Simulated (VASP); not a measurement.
**HgSe (space group F-43m): computed properties**

Computed with r2SCAN+rVV10, VASP's PBE PAW potentials (set 64) (plane waves; VASP).

```
Property                                                                                                Value
----------------------------------  -------------------------------------------------------------------------
space group                                                                                       F-43m (216)
cell                                a = 6.159 Å, b = 6.159 Å, c = 6.159 Å, α = 90.00°, β = 90.00°, γ = 90.00°
volume per atom                                                                                 29.20 Å³/atom
band gap (over mesh and band path)                                   none (metal, semimetal or under 0.01 eV)
density                                                                                            7.95 g/cm³
```

```
HgSe
1.0
    0.00000     3.07939     3.07939
    3.07939     0.00000     3.07939
    3.07939     3.07939     0.00000
Hg Se
1 1
Cartesian
  0.00000   0.00000   0.00000
  1.53970   1.53970   1.53970
```

Unless said otherwise, spin-orbit coupling is left out, though it shifts the bands of the heavy elements here.

The structure comes from a measured HgSe entry (F-43m) of the Crystallography Open Database, whose conditions weren't checked. It was relaxed first. Symmetry was kept, so distortions that lower it aren't found.
